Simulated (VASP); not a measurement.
# O on Cu(111): binding against coverage, part 6 of 9

Aim: adsorption energy and work function of O on Cu(111) from low coverage to a full layer.

VASP 6.6.1, plane waves and PAW; the level of theory is named at each step.

So far. Step 11 (The vacuum level with the adsorbate, coverage 1/4 …): The vacuum level lies 5.70 eV above the Fermi level at the upper face; the two faces differ by 0.96 eV, the step that the slab's dipole of 0.121 e·Å makes. Step 12 (Relaxing the adsorbate, coverage 2/4, k-mesh 6×6×1): The run ended after 23 ionic steps, 0.179 eV below its first step, once the forces on the free atoms met EDIFFG = -0.03.

## Step 13: The vacuum level with the adsorbate, coverage 2/4, k-mesh 6×6×1

Level of this step: PBE, no spin polarisation; plane waves and PAW (Cu, O) (VASP).

INCAR reads:

```
SYSTEM = Cu8O
PREC = Normal
ENCUT = 440
EDIFF = 1E-06
NELM = 120
ISMEAR = 1
SIGMA = 0.15
LREAL = Auto
ALGO = Fast
GGA = PE
NBANDS = 116
LASPH = .TRUE.
LORBIT = 11
LWAVE = .FALSE.
LCHARG = .FALSE.
KPAR = 4
NCORE = 2
IDIPOL = 3
LDIPOL = .TRUE.
DIPOL = 0.5 0.5 0.522
LVHAR = .TRUE.
LVACPOTAV = .TRUE.
```

POSCAR reads:

```
Cu8O
1.0
    5.1420389776      0.0000000000      0.0000000000
    2.5710194888      4.4531363819      0.0000000000
    0.0000000000      0.0000000000     21.2976858663
Cu O
16 2
Selective dynamics
Direct
    0.0000000000      0.0000000000      0.3521509400  F F F
    0.5000000000      0.0000000000      0.3521509400  F F F
    0.0000000000      0.5000000000      0.3521509400  F F F
    0.5000000000      0.5000000000      0.3521509400  F F F
    0.1666666700      0.1666666700      0.4507169800  F F F
    0.6666666700      0.1666666700      0.4507169800  F F F
    0.1666666700      0.6666666700      0.4507169800  F F F
    0.6666666700      0.6666666700      0.4507169800  F F F
    0.8328324994      0.3343349911      0.5465283245  T T T
    0.3328324994      0.3343349911      0.5465283245  T T T
    0.8317864936      0.8364270027      0.5498791129  T T T
    0.3317864936      0.8364270027      0.5498791129  T T T
    0.0125633218      0.9748733563      0.6528937231  T T T
    0.5125633218      0.9748733563      0.6528937231  T T T
    0.9973464377      0.5053071247      0.6431641928  T T T
    0.4973464377      0.5053071247      0.6431641928  T T T
    0.1588056415      0.1823887269      0.6996047617  T T T
    0.6588056415      0.1823887269      0.6996047617  T T T
```

KPOINTS reads:

```
Automatic mesh
0
Gamma
6 6 1
0 0 0
```

Potentials, in the order of the species: Cu and O (PBE family, release 64).

Started as:

```bash
$ mpirun -np 8 vasp_std
```

What it wrote:

```text
[... set-up lines as in an earlier step ...]
 entering main loop
       N       E                     dE             d eps       ncg     rms          rms(c)
DAV:   1     0.184868292851E+04    0.18487E+04   -0.73334E+04  3016   0.189E+03
DAV:   2     0.256086044732E+03   -0.15926E+04   -0.15318E+04  3056   0.442E+02
DAV:   3    -0.403713153853E+02   -0.29646E+03   -0.27320E+03  3764   0.225E+02
DAV:   4    -0.851298446674E+02   -0.44759E+02   -0.41308E+02  4640   0.895E+01
[...]
RMM:  36    -0.676951058649E+02    0.54696E-05   -0.85103E-06  3085   0.118E-02    0.186E-02
RMM:  37    -0.676951035065E+02    0.23584E-05   -0.42102E-06  2511   0.877E-03    0.128E-02
RMM:  38    -0.676951028385E+02    0.66792E-06   -0.13400E-06  1982   0.495E-03
 [... a notice as in an earlier step ...]

   1 F= -.67695103E+02 E0= -.67691790E+02  d E =-.993978E-02
```

It took 2.4 min on 8 MPI ranks of AMD EPYC 7R43, shared host; peak memory 2.4 GiB; 19 min of CPU time.

From OUTCAR (step 13):

```text
  Total        3.7116146     -0.1121554     -2.1500540      0.0000000      0.0022303      0.0000000
  in kB       12.1938170     -0.3684656     -7.0636011      0.0000000      0.0073274      0.0000000
  external PRESSURE =       1.5872501 kB  Pullay stress =       0.0000000 kB

 POSITION                                       TOTAL-FORCE (eV/Angst)
 -----------------------------------------------------------------------------------
      0.00000      0.00000      7.50000         0.000000     -0.030621      0.080521
      2.57102      0.00000      7.50000         0.000000     -0.030621      0.080521
      1.28551      2.22657      7.50000         0.000000      0.024901      0.083220
      3.85653      2.22657      7.50000         0.000000      0.024901      0.083220
      1.28551      0.74219      9.59923         0.000000     -0.083849     -0.127467
      3.85653      0.74219      9.59923         0.000000     -0.083849     -0.127467
      2.57102      2.96876      9.59923        -0.000000      0.089192     -0.070447
      5.14204      2.96876      9.59923        -0.000000      0.089192     -0.070447
      5.14204      1.48884     11.63979         0.000000      0.002236      0.001412
      2.57102      1.48884     11.63979         0.000000      0.002236      0.001412
      6.42755      3.72472     11.71115         0.000000     -0.002561     -0.001041
      3.85653      3.72472     11.71115         0.000000     -0.002561     -0.001041
      2.57102      4.34124     13.90513         0.000000      0.004449      0.016361
      5.14204      4.34124     13.90513         0.000000      0.004449      0.016361
[...]
-----------------------------------------------------------------------------------
    total drift:                               -0.000184      0.010357      0.017282

  FREE ENERGIE OF THE ION-ELECTRON SYSTEM (eV)
  ---------------------------------------------------
  free  energy   TOTEN  =       -67.6951028385 eV

  energy  without entropy=      -67.6851630599  energy(sigma->0) =      -67.69178958

[... 2 parts as in an earlier step ...]

[... 1 further part left out ...]
[key lines of the parts left out:]
E-fermi :  -0.3016
```

Zero at the Fermi level. Table of planar average of the electrostatic potential by height:

| height (Å) | planar average of the electrostatic potential (eV) |
| --- | --- |
| 0.0 | 6.71 |
| 0.5 | 5.31 |
| 1.0 | 4.82 |
| 1.5 | 4.82 |
| 2.0 | 4.82 |
| 2.5 | 4.82 |
| 3.0 | 4.81 |
| 3.5 | 4.81 |
| 4.0 | 4.81 |
| 4.5 | 4.80 |
| 5.0 | 4.75 |
| 5.5 | 4.57 |
| 6.0 | 3.94 |
| 6.5 | 1.81 |
| 7.0 | -7.87 |
| 7.5 | -14.6 |
| 8.0 | -7.91 |
| 8.5 | 0.475 |
| 9.0 | -5.89 |
| 9.5 | -14.6 |
| 10.0 | -10.3 |
| 10.5 | -0.332 |
| 11.0 | -4.14 |
| 11.5 | -13.8 |
| 12.0 | -11.7 |
| 12.5 | -1.36 |
| 13.0 | -1.95 |
| 13.5 | -12.2 |
| 14.0 | -13.7 |
| 14.5 | -6.40 |
| 15.0 | -1.81 |
| 15.5 | 4.62 |
| 16.0 | 6.38 |
| 16.5 | 6.65 |
| 17.0 | 6.70 |
| 17.5 | 6.71 |
| 18.0 | 6.71 |
| 18.5 | 6.71 |
| 19.0 | 6.71 |
| 19.5 | 6.71 |
| 20.0 | 6.71 |
| 20.5 | 6.71 |
| 21.0 | 6.71 |

At the end the adsorbate's closest contact with the slab is O-Cu at 1.87 Å, 1.58 Å to the side of the slab's atom, and its lowest atom lies 0.99 Å above the highest atom of the slab.

The vacuum level lies 6.70 eV above the Fermi level at the upper face; the two faces differ by 1.90 eV, the step that the slab's dipole of 0.239 e·Å makes.

VASP counts the dipole in electrons times Å, so a positive number points the physical dipole along −c.

The program found no field-free point at its default tolerance, but its printed level agrees with the flat part of the planar average.

## Step 14: Relaxing the adsorbate, coverage 3/4, k-mesh 6×6×1

System of this step: Cu16O3 (Cu(111)). The cell holds 19 atoms: 16 Cu and 3 O. Its edges and angles: a = 5.142 Å, b = 5.142 Å, c = 21.298 Å, α = 90.0°, β = 90.0°, γ = 60.0°. It derives from Cu. 3 O over fcc sites of a 2 x 2 cell of Cu(111). Vacuum lies along c.

INCAR reads:

```
SYSTEM = Cu16O3
PREC = Normal
ENCUT = 440
EDIFF = 1E-05
NELM = 120
ISMEAR = 1
SIGMA = 0.15
LREAL = Auto
ALGO = Fast
GGA = PE
NBANDS = 120
LASPH = .TRUE.
LORBIT = 11
LWAVE = .FALSE.
LCHARG = .FALSE.
KPAR = 4
NCORE = 2
IBRION = 2
NSW = 45
ISIF = 2
EDIFFG = -0.03
POTIM = 0.4
MAXMIX = 40
IDIPOL = 3
LDIPOL = .TRUE.
DIPOL = 0.5 0.5 0.53
```

POSCAR reads:

```
Cu16O3
1.0
    5.1420389776      0.0000000000      0.0000000000
    2.5710194888      4.4531363819      0.0000000000
    0.0000000000      0.0000000000     21.2976858663
Cu O
16 3
Selective dynamics
Direct
    0.0000000000      0.0000000000      0.3521509400  F F F
    0.5000000000      0.0000000000      0.3521509400  F F F
    0.0000000000      0.5000000000      0.3521509400  F F F
    0.5000000000      0.5000000000      0.3521509400  F F F
    0.1666666700      0.1666666700      0.4507169800  F F F
    0.6666666700      0.1666666700      0.4507169800  F F F
    0.1666666700      0.6666666700      0.4507169800  F F F
    0.6666666700      0.6666666700      0.4507169800  F F F
    0.8333333300      0.3333333300      0.5478707000  T T T
    0.3333333300      0.3333333300      0.5478707000  T T T
    0.8333333300      0.8333333300      0.5478707000  T T T
    0.3333333300      0.8333333300      0.5478707000  T T T
    0.0000000000      0.0000000000      0.6447259400  T T T
    0.5000000000      0.0000000000      0.6447259400  T T T
    0.0000000000      0.5000000000      0.6447259400  T T T
    0.5000000000      0.5000000000      0.6447259400  T T T
    0.1666666700      0.1666666700      0.6987224200  T T T
    0.6666666700      0.1666666700      0.6987224200  T T T
    0.1666666700      0.6666666700      0.6987224200  T T T
```

KPOINTS is that of step 13.

Started as:

```bash
$ mpirun -np 8 vasp_std
```

What it wrote:

```text
[banner, memory and clock lines left out]
running    8 mpi-ranks, on    1 nodes
[...]
LDA part: xc-table for (Slater+PW92), standard interpolation
 POSCAR, INCAR and KPOINTS ok, starting setup
[...]
entering main loop
       N       E                     dE             d eps       ncg     rms          rms(c)
DAV:   1     0.199556732184E+04    0.19956E+04   -0.75676E+04  1680   0.191E+03
DAV:   2     0.318757884036E+03   -0.16768E+04   -0.16034E+04  1688   0.455E+02
DAV:   3    -0.323608397237E+02   -0.35112E+03   -0.31999E+03  2096   0.234E+02
DAV:   4    -0.933008342945E+02   -0.60940E+02   -0.56295E+02  2576   0.100E+02
[...]
RMM:  33    -0.714252098318E+02   -0.26388E-04   -0.37165E-06   971   0.116E-02    0.573E-03
RMM:  34    -0.714252259304E+02   -0.16099E-04   -0.20354E-06   953   0.528E-03    0.521E-03
RMM:  35    -0.714252287239E+02   -0.27935E-05   -0.98000E-07   944   0.663E-03
   1 F= -.71425229E+02 E0= -.71417483E+02  d E =-.714252E+02
[... from here on, the cycles between the ionic steps are left out ...]
   2 F= -.71484947E+02 E0= -.71477187E+02  d E =-.597179E-01
   3 F= -.71500879E+02 E0= -.71493207E+02  d E =-.756502E-01
   4 F= -.71519169E+02 E0= -.71511579E+02  d E =-.182902E-01
   5 F= -.71520482E+02 E0= -.71512909E+02  d E =-.196030E-01
   6 F= -.71521895E+02 E0= -.71514265E+02  d E =-.141286E-02
   7 F= -.71524244E+02 E0= -.71516482E+02  d E =-.376180E-02
   8 F= -.71524580E+02 E0= -.71516765E+02  d E =-.409837E-02
   9 F= -.71525452E+02 E0= -.71517630E+02  d E =-.871313E-03
  10 F= -.71527252E+02 E0= -.71519433E+02  d E =-.267131E-02
  11 F= -.71528053E+02 E0= -.71520199E+02  d E =-.347237E-02
  12 F= -.71528271E+02 E0= -.71520421E+02  d E =-.369107E-02
  13 F= -.71529519E+02 E0= -.71521616E+02  d E =-.124749E-02
  14 F= -.71530677E+02 E0= -.71522681E+02  d E =-.240584E-02
  15 F= -.71531128E+02 E0= -.71523152E+02  d E =-.450844E-03
  16 F= -.71531130E+02 E0= -.71523144E+02  d E =-.453204E-03
  17 F= -.71531342E+02 E0= -.71523376E+02  d E =-.211109E-03
  18 F= -.71531399E+02 E0= -.71523462E+02  d E =-.268702E-03
[...]
reached required accuracy - stopping structural energy minimisation
```

Elapsed: 5.6 min, on 8 MPI ranks; peak memory 2.3 GiB.

Parts of OUTCAR (step 14):

```text
  Total        6.2319244      6.2319244     -2.2182673      0.0000000     -0.0000000      0.0000000
  in kB       20.4738247     20.4738247     -7.2877034      0.0000000     -0.0000000      0.0000000
  external PRESSURE =      11.2199820 kB  Pullay stress =       0.0000000 kB

 POSITION                                       TOTAL-FORCE (eV/Angst)
 -----------------------------------------------------------------------------------
      0.00000      0.00000      7.50000        -0.000000      0.000000      0.059746
      2.57102      0.00000      7.50000        -0.000000     -0.048451      0.059391
      1.28551      2.22657      7.50000        -0.041960      0.024225      0.059391
      3.85653      2.22657      7.50000         0.041960      0.024225      0.059391
      1.28551      0.74219      9.59923        -0.055542     -0.032067     -0.057351
      3.85653      0.74219      9.59923         0.055542     -0.032067     -0.057351
      2.57102      2.96876      9.59923         0.000000      0.064135     -0.057351
      5.14204      2.96876      9.59923        -0.000000      0.000000     -0.074668
      5.14204      1.48910     11.69326        -0.000000      0.009139      0.003147
      2.57102      1.48438     11.64913        -0.000000      0.000000      0.014599
      6.42346      3.70859     11.69326        -0.007915     -0.004570      0.003147
      3.86062      3.70859     11.69326         0.007915     -0.004570      0.003147
      0.00000      0.00000     13.82648        -0.000000      0.000000     -0.026602
      5.14204      4.39286     13.80033        -0.000000     -0.008055     -0.005292
[...]
-----------------------------------------------------------------------------------
    total drift:                               -0.000062     -0.000036     -0.050849

  FREE ENERGIE OF THE ION-ELECTRON SYSTEM (eV)
  ---------------------------------------------------
  free  energy   TOTEN  =       -71.5313991765 eV

  energy  without entropy=      -71.5075880647  energy(sigma->0) =      -71.52346214

[... 2 parts as in an earlier step ...]

[... 2 further parts left out ...]
[key lines of the parts left out:]
E-fermi :  -0.4610
```

Step by step:

| step | energy less that of the first step (eV) | largest force (eV/Å) |
| --- | --- | --- |
| 1 | 0.0000 | 0.7507 |
| 2 | -0.0597 | 0.3728 |
| 3 | -0.0756 | 0.3287 |
| 4 | -0.0939 | 0.1411 |
| 5 | -0.0953 | 0.1068 |
| 6 | -0.0967 | 0.0782 |
| 7 | -0.0990 | 0.1011 |
| 8 | -0.0994 | 0.1282 |
| 9 | -0.1002 | 0.1072 |
| 10 | -0.1020 | 0.0600 |
| 11 | -0.1028 | 0.1060 |
| 12 | -0.1030 | 0.0876 |
| 13 | -0.1043 | 0.0756 |
| 14 | -0.1054 | 0.0545 |
| 15 | -0.1059 | 0.0358 |
| 16 | -0.1059 | 0.0333 |
| 17 | -0.1061 | 0.0303 |
| 18 | -0.1062 | 0.0266 |

The atoms that moved most (Å):

| atom | dx | dy | dz | length |
| --- | --- | --- | --- | --- |
| Cu13 | 0.000 | 0.000 | 0.095 | 0.095 |
| Cu15 | -0.052 | 0.030 | 0.069 | 0.092 |
| Cu16 | 0.052 | 0.030 | 0.069 | 0.092 |
| Cu14 | 0.000 | -0.060 | 0.069 | 0.092 |
| O18 | -0.033 | 0.019 | 0.061 | 0.072 |
| O19 | 0.000 | -0.039 | 0.061 | 0.072 |
| O17 | 0.033 | 0.019 | 0.061 | 0.072 |
| Cu12 | 0.004 | -0.002 | 0.025 | 0.025 |

Final coordinates:

```
Cu O
1.0
     5.14204    0.00000    0.00000
     2.57102    4.45314    0.00000
     0.00000    0.00000   21.29769
Cu O
16 3
Direct
  0.00000 0.00000 0.35215
  0.50000 0.00000 0.35215
  0.00000 0.50000 0.35215
  0.50000 0.50000 0.35215
  0.16667 0.16667 0.45072
  0.66667 0.16667 0.45072
  0.16667 0.66667 0.45072
  0.66667 0.66667 0.45072
  0.83280 0.33439 0.54904
  0.33333 0.33333 0.54697
  0.83280 0.83280 0.54904
  0.33439 0.83280 0.54904
  0.00000 0.00000 0.64920
  0.50677 0.98646 0.64797
  0.98646 0.50677 0.64797
  0.50677 0.50677 0.64797
  0.17101 0.17101 0.70160
  0.65798 0.17101 0.70160
  0.17101 0.65798 0.70160
```

The run ended after 18 ionic steps, 0.106 eV below its first step, once the forces on the free atoms met EDIFFG = -0.03.

## Step 15: The vacuum level with the adsorbate, coverage 3/4, k-mesh 6×6×1

INCAR reads:

```
SYSTEM = Cu16O3
PREC = Normal
ENCUT = 440
EDIFF = 1E-06
NELM = 120
ISMEAR = 1
SIGMA = 0.15
LREAL = Auto
ALGO = Fast
GGA = PE
NBANDS = 120
LASPH = .TRUE.
LORBIT = 11
LWAVE = .FALSE.
LCHARG = .FALSE.
KPAR = 4
NCORE = 2
IDIPOL = 3
LDIPOL = .TRUE.
DIPOL = 0.5 0.5 0.532
LVHAR = .TRUE.
LVACPOTAV = .TRUE.
```

POSCAR reads:

```
Cu16O3
1.0
    5.1420389776      0.0000000000      0.0000000000
    2.5710194888      4.4531363819      0.0000000000
    0.0000000000      0.0000000000     21.2976858663
Cu O
16 3
Selective dynamics
Direct
    0.0000000000      0.0000000000      0.3521509400  F F F
    0.5000000000      0.0000000000      0.3521509400  F F F
    0.0000000000      0.5000000000      0.3521509400  F F F
    0.5000000000      0.5000000000      0.3521509400  F F F
    0.1666666700      0.1666666700      0.4507169800  F F F
    0.6666666700      0.1666666700      0.4507169800  F F F
    0.1666666700      0.6666666700      0.4507169800  F F F
    0.6666666700      0.6666666700      0.4507169800  F F F
    0.8328031422      0.3343937055      0.5490390301  T T T
    0.3333333300      0.3333333300      0.5469670356  T T T
    0.8328031422      0.8328031422      0.5490390301  T T T
    0.3343937055      0.8328031422      0.5490390301  T T T
    0.0000000000      0.0000000000      0.6492010404  T T T
    0.5067682820      0.9864634361      0.6479730670  T T T
    0.9864634361      0.5067682820      0.6479730670  T T T
    0.5067682820      0.5067682820      0.6479730670  T T T
    0.1710093830      0.1710093830      0.7015981744  T T T
    0.6579812440      0.1710093830      0.7015981744  T T T
    0.1710093830      0.6579812440      0.7015981744  T T T
```

KPOINTS is that of step 14.

Started as:

```bash
$ mpirun -np 8 vasp_std
```

What it wrote:

```text
[... set-up lines as in an earlier step ...]
 entering main loop
       N       E                     dE             d eps       ncg     rms          rms(c)
DAV:   1     0.199135959352E+04    0.19914E+04   -0.75591E+04  1680   0.190E+03
DAV:   2     0.318273536637E+03   -0.16731E+04   -0.16008E+04  1680   0.455E+02
DAV:   3    -0.330571437278E+02   -0.35133E+03   -0.31924E+03  2112   0.234E+02
DAV:   4    -0.934457481612E+02   -0.60389E+02   -0.55931E+02  2568   0.993E+01
[...]
RMM:  33    -0.715313949663E+02   -0.62842E-05   -0.14708E-06  1216   0.591E-03    0.164E-03
RMM:  34    -0.715313977131E+02   -0.27468E-05   -0.58562E-07  1149   0.353E-03    0.229E-03
RMM:  35    -0.715313986931E+02   -0.98002E-06   -0.26163E-07  1083   0.272E-03
 [... a notice as in an earlier step ...]

   1 F= -.71531399E+02 E0= -.71523455E+02  d E =-.238303E-01
```

It took 79 s on 8 MPI ranks; peak memory 2 GiB; 10 min of CPU time.

OUTCAR, selected parts (step 15):

```text
  Total        6.3077588      6.3077588     -2.1494957      0.0000000      0.0000000      0.0000000
  in kB       20.7229644     20.7229644     -7.0617672      0.0000000      0.0000000      0.0000000
  external PRESSURE =      11.4613872 kB  Pullay stress =       0.0000000 kB

 POSITION                                       TOTAL-FORCE (eV/Angst)
 -----------------------------------------------------------------------------------
      0.00000      0.00000      7.50000         0.000000     -0.000000      0.058442
      2.57102      0.00000      7.50000         0.000000     -0.048451      0.058038
      1.28551      2.22657      7.50000        -0.041960      0.024225      0.058038
      3.85653      2.22657      7.50000         0.041960      0.024225      0.058038
      1.28551      0.74219      9.59923        -0.055485     -0.032034     -0.058572
      3.85653      0.74219      9.59923         0.055485     -0.032034     -0.058572
      2.57102      2.96876      9.59923         0.000000      0.064068     -0.058572
      5.14204      2.96876      9.59923         0.000000     -0.000000     -0.075847
      5.14204      1.48910     11.69326        -0.000000      0.006232      0.004476
      2.57102      1.48438     11.64913         0.000000     -0.000000      0.006662
      6.42346      3.70859     11.69326        -0.005397     -0.003116      0.004476
      3.86062      3.70859     11.69326         0.005397     -0.003116      0.004476
      0.00000      0.00000     13.82648         0.000000     -0.000000     -0.034140
      5.14204      4.39286     13.80033        -0.000000     -0.007387      0.004560
[...]
-----------------------------------------------------------------------------------
    total drift:                               -0.000062     -0.000036     -0.022653

  FREE ENERGIE OF THE ION-ELECTRON SYSTEM (eV)
  ---------------------------------------------------
  free  energy   TOTEN  =       -71.5313986931 eV

  energy  without entropy=      -71.5075684226  energy(sigma->0) =      -71.52345527

[... 2 parts as in an earlier step ...]

[... 1 further part left out ...]
[key lines of the parts left out:]
E-fermi :  -0.4728
```

The planar average of the electrostatic potential oscillates, so the rows of the table below give means over windows of 1 Å about each position, cut where the curve ends. Its maxima inside the range that stand out by 2 % of the span (Å: eV): 8.6: 0.596, 10.6: 0.518, 12.7: 0.533. Its minima: 7.5: -14.7, 9.6: -14.9, 11.7: -14.8, 13.8: -15.3.

Zero at the Fermi level. Table of planar average of the electrostatic potential by height; means over each step:

| height (Å) | planar average of the electrostatic potential (eV) |
| --- | --- |
| 0 | 7.49 |
| 1 | 5.34 |
| 2 | 4.84 |
| 3 | 4.84 |
| 4 | 4.83 |
| 5 | 4.75 |
| 6 | 3.70 |
| 7 | -7.30 |
| 8 | -7.55 |
| 9 | -6.25 |
| 10 | -9.19 |
| 11 | -5.04 |
| 12 | -10.3 |
| 13 | -3.69 |
| 14 | -12.5 |
| 15 | -3.24 |
| 16 | 6.73 |
| 17 | 7.56 |
| 18 | 7.58 |
| 19 | 7.58 |
| 20 | 7.58 |
| 21 | 7.58 |

At the end the adsorbate's closest contact with the slab is O-Cu at 1.88 Å, 1.50 Å to the side of the slab's atom, and its lowest atom lies 1.12 Å above the highest atom of the slab.

The vacuum level lies 7.58 eV above the Fermi level at the upper face; the two faces differ by 2.75 eV, the step that the slab's dipole of 0.347 e·Å makes.

VASP counts the dipole in electrons times Å, so a positive number points the physical dipole along −c.

The program found no field-free point at its default tolerance, but its printed level agrees with the flat part of the planar average.

[end of part 6 of 9]

[Lines on the potential files, build, host, timing and source positions are cut from VASP's logs without a mark.]

[Logs are printed without paths, hosts, clocks, repeated set-up lines and the standing remarks that a program may print on its own settings, such as how far it seeks lower states.]

[Hosts, paths, dates, database ids (printed as entryN), source tags and the programs' standing remarks are cut or masked in the printed files.]

[Runs that stopped without an error message from VASP are left out.]

[In band tables of VASP the shares of atoms and orbitals are scaled to a sum of 1 inside the atoms' spheres.]
